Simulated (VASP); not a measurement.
A cell of MnAs (NiAs type) near equilibrium:

```xyz
4
Lattice="1.8231 -3.1578 0.0000 1.8231 3.1578 0.0000 0.0000 0.0000 5.4966" Properties=species:S:1:pos:R:3 pbc="T T T"
Mn     0.0000     0.0000     2.7483
Mn     0.0000     0.0000     0.0000
As     1.8231     1.0526     1.3741
As     1.8231    -1.0526     4.1224
```
Starting moments (μB, in the order of the record's atoms Mn Mn As As): 2.9 2.9 -0.1 -0.1.

Computed with PBE GGA, VASP's PBE PAW potentials (set 64) (plane waves; VASP).

```json
[
 {"run": "as it is", "ΔE (meV/atom)": "0.0", "σxx": "0.11", "σyy": "0.11", "σzz": "0.07", "largest shear component, with its sign (GPa)": "0.00", "largest force (eV/Å)": "0.000", "moment (μB)": "5.58"},
 {"run": "after one change", "ΔE (meV/atom)": "4.3", "σxx": "0.06", "σyy": "-2.90", "σzz": "-0.68", "largest shear component, with its sign (GPa)": "0.00", "largest force (eV/Å)": "0.150", "moment (μB)": "5.92"}
]
```
Stress is in GPa, positive when the cell is compressed.

Task: Name the change that produced these shifts.
A. uniaxial strain of +3.0 % along y
B. biaxial strain of +3.0 % in the xy plane
C. atom 2 (Mn) moved by 0.200 Å along z
D. isotropic strain of -1.0 %

Result: A, uniaxial strain of +3.0 % along y

The compound is MnAs in the NiAs type structure. The spin order is the one that the start imposed; others were not tried in this run.
